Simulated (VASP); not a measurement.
These are PBE GGA with D3 dispersion (Becke-Johnson damping), VASP's PBE PAW potentials (set 64) (plane waves; VASP) values and carry that method's errors.

Input for VASP

### POSCAR
```
AlN
1.0
  1.5550000000  -2.6933390000   0.0000000000
  1.5550000000   2.6933390000   0.0000000000
  0.0000000000   0.0000000000   4.9800000000
Al N
2 2
direct
  0.6666670000   0.3333330000   0.5000000000
  0.3333330000   0.6666670000   0.0000000000
  0.6666670000   0.3333330000   0.8820000000
  0.3333330000   0.6666670000   0.3820000000
```

### INCAR
```
ENCUT  =  520   # plane-wave cut-off (eV)
NSW  =  60
SYSTEM  =  AlN
NELM  =  100   # most electronic steps
IVDW  =  12
GGA  =  PE
ALGO  =  Normal   # blocked Davidson
ISIF  =  3   # ions, shape and volume
ISMEAR  =  0   # Gaussian
EDIFF  =  1E-6
PREC  =  Accurate
LREAL  =  F
SIGMA  =  0.05   # width (eV)
LWAVE  =  F
EDIFFG  =  -0.02   # ionic stop
IBRION  =  2
LASPH  =  T   # aspherical one-centre terms
LCHARG  =  F
```

**KPOINTS**
```
Automatic
0
Gamma
 7 7 4
```

POTCAR, in this order: Al N (PBE.64 set). Program: vasp_std.

Output

**OSZICAR**
```
       N       E                     dE             d eps       ncg     rms          rms(c)
DAV:   1     0.530552567502E+02    0.53055E+02   -0.76740E+03   576   0.120E+03
DAV:   2    -0.304916102090E+02   -0.83547E+02   -0.77041E+02   848   0.228E+02
DAV:   3    -0.344909478723E+02   -0.39993E+01   -0.39864E+01   748   0.548E+01
DAV:   4    -0.345231233320E+02   -0.32175E-01   -0.32169E-01   656   0.566E+00
DAV:   5    -0.345235954252E+02   -0.47209E-03   -0.47209E-03   720   0.699E-01    0.122E+01
DAV:   6    -0.297686218062E+02    0.47550E+01   -0.16964E+01   692   0.316E+01    0.426E+00
DAV:   7    -0.297811934343E+02   -0.12572E-01   -0.63513E-01   628   0.638E+00    0.290E+00
DAV:   8    -0.297742541718E+02    0.69393E-02   -0.75117E-02   652   0.289E+00    0.473E-01
DAV:   9    -0.297697200505E+02    0.45341E-02   -0.19525E-02   728   0.105E+00    0.239E-01
DAV:  10    -0.297702663582E+02   -0.54631E-03   -0.21980E-03   668   0.361E-01    0.127E-01
DAV:  11    -0.297701999855E+02    0.66373E-04   -0.20203E-04   680   0.114E-01    0.315E-02
DAV:  12    -0.297702018497E+02   -0.18642E-05   -0.79247E-06   620   0.290E-02    0.873E-03
DAV:  13    -0.297702015710E+02    0.27872E-06   -0.53391E-06   696   0.172E-02
   1 F= -.30845861E+02 E0= -.30845861E+02  d E =-.308459E+02
       N       E                     dE             d eps       ncg     rms          rms(c)
DAV:   1    -0.297667433794E+02    0.34585E-02   -0.14822E-02   648   0.118E+00    0.164E-01
DAV:   2    -0.297661592227E+02    0.58416E-03   -0.19328E-03   672   0.352E-01    0.402E-02
DAV:   3    -0.297661521457E+02    0.70771E-05   -0.93079E-05   656   0.847E-02    0.155E-02
DAV:   4    -0.297661490449E+02    0.31007E-05   -0.42422E-06   640   0.192E-02    0.810E-03
DAV:   5    -0.297661486782E+02    0.36671E-06   -0.76829E-07   312   0.825E-03
   2 F= -.30845903E+02 E0= -.30845903E+02  d E =-.416727E-04
       N       E                     dE             d eps       ncg     rms          rms(c)
DAV:   1    -0.297681127006E+02   -0.19637E-02   -0.27631E-03   648   0.508E-01    0.718E-02
DAV:   2    -0.297679990370E+02    0.11366E-03   -0.36928E-04   672   0.154E-01    0.180E-02
DAV:   3    -0.297679976909E+02    0.13461E-05   -0.17497E-05   652   0.367E-02    0.677E-03
DAV:   4    -0.297679969546E+02    0.73628E-06   -0.72782E-07   328   0.836E-03
   3 F= -.30845977E+02 E0= -.30845977E+02  d E =-.115364E-03
```

### OUTCAR
```
------------------------ aborting loop because EDIFF is reached ----------------------------------------
 Edisp (eV)   -1.07798
  FORCE on cell =-STRESS in cart. coord.  units (eV):
  Direction    XX          YY          ZZ          XY          YZ          ZX
  --------------------------------------------------------------------------------------
  Total       0.00244     0.00244     0.01053     0.00000     0.00000     0.00000
  in kB       0.09388     0.09388     0.40540     0.00000     0.00000     0.00000
  external pressure =        0.20 kB  Pullay stress =        0.00 kB
  volume of cell :       41.63
      direct lattice vectors                 reciprocal lattice vectors
     1.553961747 -2.691540694  0.000000000     0.321758242 -0.185767208  0.000000000
     1.553961747  2.691540694  0.000000000     0.321758242  0.185767208 -0.000000000
     0.000000000  0.000000000  4.976268888     0.000000000  0.000000000  0.200953771
  FREE ENERGIE OF THE ION-ELECTRON SYSTEM (eV)
  ---------------------------------------------------
  free  energy   TOTEN  =       -30.8459765999 eV

  energy  without entropy=      -30.8459765999  energy(sigma->0) =      -30.84597660

 reached required accuracy - stopping structural energy minimisation
```
(Selected blocks of OUTCAR.)

**CONTCAR**
```
AlN
   1.00000000000000
     1.5539617474610605   -2.6915406938630264    0.0000000000000000
     1.5539617474610605    2.6915406938630264    0.0000000000000000
     0.0000000000000000    0.0000000000000000    4.9762688879489989
  Al              N
     2     2
Direct
     0.6666669999999968    0.3333330000000032    0.5000499365406831
     0.3333330000000032    0.6666669999999968    0.0000499365406831
     0.6666669999999968    0.3333330000000032    0.8819500634593148
     0.3333330000000032    0.6666669999999968    0.3819500634593148
```

**OUTCAR**
```
 val. band max:        6.1907482743   @ k =   0.0000   0.0000   0.0000

 cond. band min:      10.4243479589   @ k =   0.0000   0.0000   0.0000


 Fermi energy:         6.4003401994

 k-point     1 :       0.0000    0.0000    0.0000
  band No.  band energies     occupation
      1      -9.0221      2.00000
      2      -6.8649      2.00000
      3       0.1792      2.00000
      4       5.3183      2.00000
      5       5.3183      2.00000
      6       5.9695      2.00000
      7       5.9696      2.00000
      8       6.1907      2.00000
      9      10.4243      0.00000
     10      12.8759      0.00000
     11      16.8306      0.00000
     12      17.3608      0.00000

 k-point     2 :       0.1429    0.0000    0.0000
  band No.  band energies     occupation
      1      -8.7644      2.00000
      2      -6.7229      2.00000
      3       0.4871      2.00000
      4       4.2211      2.00000
      5       4.9531      2.00000
      6       5.0134      2.00000
      7       5.9160      2.00000
      8       6.0679      2.00000
      9      11.4428      0.00000
     10      13.7636      0.00000
     11      15.7451      0.00000
     12      16.1312      0.00000

 k-point     3 :       0.2857   -0.0000    0.0000
  band No.  band energies     occupation
      1      -8.0650      2.00000
      2      -6.4198      2.00000
      3       1.3569      2.00000
      4       2.2483      2.00000
      5       3.3280      2.00000
      6       4.4841      2.00000
      7       5.5861      2.00000
      8       5.7077      2.00000
      9      12.5077      0.00000
     10      13.4323      0.00000
     11      14.1398      0.00000
     12      16.4699      0.00000

 k-point     4 :       0.4286    0.0000    0.0000
  band No.  band energies     occupation
      1      -7.2337      2.00000
      2      -6.3120      2.00000
      3       0.9074      2.00000
      4       2.1736      2.00000
      5       2.5352      2.00000
      6       4.1369      2.00000
...
```

The compound is AlN in the wurtzite structure. This run relaxes it. Symmetry was kept, so distortions that lower it aren't found.
